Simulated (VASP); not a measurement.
Here is the system:

```
CELL_PARAMETERS angstrom
      3.54025     0.00000     0.00000
      0.00000     3.54025     0.00000
      0.00000     0.00000     3.54025
ATOMIC_POSITIONS crystal
  Fe 0.00000 0.00000 0.00000
  Ni 0.00000 0.50000 0.50000
  Ni 0.50000 0.00000 0.50000
  Ni 0.50000 0.50000 0.00000
```
Starting moments (μB, in the order of the record's atoms Fe Ni Ni Ni): 2.9 0.6 0.6 0.6.

Level of theory: PBE GGA, VASP's PBE PAW potentials (set 64) (plane waves; VASP). Numerical set-up: 480 eV cut-off, 12×12×12 Γ-centred mesh, first-order Methfessel-Paxton smearing of 0.10 eV, potentials Fe Ni.

Each row applies one change to this cell, which was relaxed at other settings and keeps the small stress of the first row; at a fixed cut-off the stress holds a Pulay part, so it need not integrate to ΔE exactly. Stress is in GPa, positive when the cell is compressed.

```csv
change,ΔE (meV/atom),σxx,σyy,σzz,"largest shear component, with its sign (GPa)",largest force (eV/Å),moment (μB)
none,0.0,0.42,0.42,0.42,0.00,0.000,4.79
isotropic strain of +0.5 %,1.0,-2.42,-2.42,-2.42,0.00,0.000,4.79
isotropic strain of -0.5 %,2.0,3.49,3.49,3.49,0.00,0.000,4.78
isotropic strain of +1.0 %,5.0,-5.07,-5.07,-5.07,0.00,0.000,4.80
isotropic strain of -1.0 %,7.3,6.80,6.80,6.80,0.00,0.000,4.77
isotropic strain of +1.5 %,11.7,-7.49,-7.49,-7.49,0.00,0.000,4.82
isotropic strain of -1.5 %,16.0,10.38,10.38,10.38,0.00,0.000,4.75
isotropic strain of +2.0 %,20.9,-9.71,-9.71,-9.71,0.00,0.000,4.83
isotropic strain of -2.0 %,28.3,14.22,14.22,14.22,0.00,0.000,4.74
isotropic strain of +2.5 %,32.6,-11.75,-11.75,-11.75,0.00,0.000,4.85
isotropic strain of -2.5 %,44.5,18.35,18.35,18.35,0.00,0.000,4.72
isotropic strain of +3.0 %,46.5,-13.60,-13.60,-13.60,0.00,0.000,4.88
isotropic strain of -3.0 %,64.7,22.81,22.81,22.81,0.00,0.000,4.70
```

Failed runs are left out, and for metals the shear rows, which the mesh's noise covers.

The compound is Ni3Fe in the L1_2 structure. The spin order is the one that the start imposed; others were not tried in this run.
